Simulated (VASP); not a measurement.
Level of theory: PBEsol GGA, VASP's PBE PAW potentials (set 64) (plane waves; VASP 6.6.1).

The input files of a VASP run:

File POSCAR:
```
IrO2
1
    4.4861766340     0.0000000000     0.0000000000
   -0.0000000000     4.4861766340     0.0000000000
    0.0000000000     0.0000000000     3.1623835552
Ir O
2 4
Direct
  0.0000000000   0.0000000000   0.0000000000
  0.5000000000   0.5000000000   0.5000000000
  0.3086788686   0.3086788686   0.0000000000
  0.8086788686   0.1913211314   0.5000000000
  0.1913211314   0.8086788686   0.5000000000
  0.6913211314   0.6913211314   0.0000000000
```

### INCAR
```
ALGO=Normal
EDIFF=1E-6
EDIFFG=-0.02
ENCUT=520
GGA=PS
IBRION=2
ISIF=3
ISMEAR=1
LASPH=.TRUE.
LCHARG=.FALSE.
LMAXMIX=6
LREAL=.FALSE.
LWAVE=.FALSE.
NELM=100
NSW=60
PREC=Accurate
SIGMA=0.1
SYSTEM=IrO2
```

KPOINTS:
```
Automatic mesh
0
Gamma
6 6 9
0 0 0
```

POTCAR, in this order: Ir O (PBE.64 set). Program: vasp_std.

Output

**OUTCAR**
```
 ion  position               nearest neighbor table
   1  0.000  0.000  0.000-   3 1.96   6 1.96   5 1.99   4 1.99   4 1.99   5 1.99
   2  0.500  0.500  0.500-   4 1.96   5 1.96   3 1.99   6 1.99   3 1.99   6 1.99
   3  0.309  0.309  0.000-   1 1.96   2 1.99   2 1.99
   4  0.809  0.191  0.500-   2 1.96   1 1.99   1 1.99
   5  0.191  0.809  0.500-   2 1.96   1 1.99   1 1.99
   6  0.691  0.691  0.000-   1 1.96   2 1.99   2 1.99
  LATTYP: Found a simple tetragonal cell.
 ALAT       =     4.4861766340
 C/A-ratio  =     0.7049173078
 Subroutine PRICEL returns:
 Original cell was already a primitive cell.
 Subroutine GETGRP returns: Found 16 space group operations
The static configuration has the point symmetry D_2h.
 The point group associated with its full space group is D_4h.
The dynamic configuration has the point symmetry D_2h.
 Subroutine INISYM returns: Found 16 space group operations
 Subroutine IBZKPT returns following result:
 Found     50 irreducible k-points:

 Following reciprocal coordinates:
            Coordinates               Weight
  0.000000  0.000000  0.000000      1.000000
  0.166667  0.000000  0.000000      4.000000
  0.333333  0.000000  0.000000      4.000000
  0.500000  0.000000  0.000000      2.000000
  0.166667  0.166667  0.000000      4.000000
  0.333333  0.166667  0.000000      8.000000
  0.500000  0.166667  0.000000      4.000000
  0.333333  0.333333  0.000000      4.000000
  0.500000  0.333333  0.000000      4.000000
  0.500000  0.500000  0.000000      1.000000
  0.000000  0.000000  0.111111      2.000000
  0.166667  0.000000  0.111111      8.000000
  0.333333  0.000000  0.111111      8.000000
  0.500000  0.000000  0.111111      4.000000
  0.166667  0.166667  0.111111      8.000000
  0.333333  0.166667  0.111111     16.000000
  0.500000  0.166667  0.111111      8.000000
  0.333333  0.333333  0.111111      8.000000
  0.500000  0.333333  0.111111      8.000000
  0.500000  0.500000  0.111111      2.000000
  0.000000  0.000000  0.222222      2.000000
  0.166667  0.000000  0.222222      8.000000
  0.333333  0.000000  0.222222      8.000000
  0.500000  0.000000  0.222222      4.000000
  0.166667  0.166667  0.222222      8.000000
  0.333333  0.166667  0.222222     16.000000
  0.500000  0.166667  0.222222      8.000000
  0.333333  0.333333  0.222222      8.000000
  0.500000  0.333333  0.222222      8.000000
  0.500000  0.500000  0.222222      2.000000
  0.000000  0.000000  0.333333      2.000000
  0.166667  0.000000  0.333333      8.000000
  0.333333  0.000000  0.333333      8.000000
  0.500000  0.000000  0.333333      4.000000
  0.166667  0.166667  0.333333      8.000000
  0.333333  0.166667  0.333333     16.000000
  0.500000  0.166667  0.333333      8.000000
  0.333333  0.333333  0.333333      8.000000
  0.500000  0.333333  0.333333      8.000000
  0.500000  0.500000  0.333333      2.000000
   k-points           NKPTS =     50   k-points in BZ     NKDIM =     50   number of bands    NBANDS=     25
   number of dos      NEDOS =    301   number of ions     NIONS =      6
   total plane-waves  NPLWV =  31104
   dimension x,y,z NGX =    36 NGY =   36 NGZ =   24
   dimension x,y,z NGXF=    72 NGYF=   72 NGZF=   48
   ions per type =               2   4
   PREC   = accura    normal or accurate (medium, high low for compatibility)
   ISTART =      0    job   : 0-new  1-cont  2-samecut
   ICHARG =      2    charge: 1-file 2-atom 10-const
   ISPIN  =      1    spin polarized calculation?
   LNONCOLLINEAR =      F non collinear calculations
   LSORBIT =      F    spin-orbit coupling
   INIWAV =      1    electr: 0-lowe 1-rand  2-diag
...
```

**OSZICAR**
```
       N       E                     dE             d eps       ncg     rms          rms(c)
DAV:   1     0.470778325924E+03    0.47078E+03   -0.21738E+04  2500   0.168E+03
DAV:   2     0.675288694466E+01   -0.46403E+03   -0.45432E+03  2558   0.477E+02
DAV:   3    -0.506750704475E+02   -0.57428E+02   -0.56300E+02  3681   0.162E+02
DAV:   4    -0.528068832530E+02   -0.21318E+01   -0.21118E+01  3064   0.307E+01
DAV:   5    -0.528669455839E+02   -0.60062E-01   -0.59937E-01  3333   0.532E+00    0.513E+01
DAV:   6    -0.463308061618E+02    0.65361E+01   -0.45970E+01  3759   0.609E+01    0.227E+01
DAV:   7    -0.457053511947E+02    0.62545E+00   -0.58099E+00  3828   0.283E+01    0.151E+01
DAV:   8    -0.455656759619E+02    0.13968E+00   -0.58295E-01  3982   0.856E+00    0.847E-01
DAV:   9    -0.455619632349E+02    0.37127E-02   -0.29646E-02  3097   0.128E+00    0.448E-01
DAV:  10    -0.455600167421E+02    0.19465E-02   -0.69486E-03  3429   0.965E-01    0.141E-01
DAV:  11    -0.455598872012E+02    0.12954E-03   -0.13625E-03  3077   0.269E-01    0.493E-02
DAV:  12    -0.455598789556E+02    0.82456E-05   -0.89377E-05  3721   0.123E-01    0.237E-02
DAV:  13    -0.455598795053E+02   -0.54970E-06   -0.10270E-05  3018   0.243E-02    0.301E-03
DAV:  14    -0.455598794464E+02    0.58897E-07   -0.29874E-07  1774   0.483E-03
   1 F= -.45559879E+02 E0= -.45560183E+02  d E =-.455599E+02
```

**OUTCAR**
```
------------------------ aborting loop because EDIFF is reached ----------------------------------------
  FORCE on cell =-STRESS in cart. coord.  units (eV):
  Direction    XX          YY          ZZ          XY          YZ          ZX
  --------------------------------------------------------------------------------------
  Total       -0.0226598     -0.0226598      0.0787280     -0.0000000      0.0000000      0.0000000
  in kB       -0.5704249     -0.5704249      1.9818587     -0.0000000      0.0000000      0.0000000
  external PRESSURE =       0.2803363 kB  Pullay stress =       0.0000000 kB
  volume of cell :       63.65
      direct lattice vectors                 reciprocal lattice vectors
     4.486176634  0.000000000  0.000000000     0.222906961  0.000000000  0.000000000
     0.000000000  4.486176634  0.000000000     0.000000000  0.222906961  0.000000000
     0.000000000  0.000000000  3.162383555     0.000000000  0.000000000  0.316217177
  FREE ENERGIE OF THE ION-ELECTRON SYSTEM (eV)
  ---------------------------------------------------
  free  energy   TOTEN  =       -45.5598794464 eV

  energy  without entropy=      -45.5607906816  energy(sigma->0) =      -45.56018319

 reached required accuracy - stopping structural energy minimisation
```
(Selected blocks of OUTCAR.)

The compound is IrO2 in the rutile structure. It was relaxed first. The start is the result of an earlier pass.
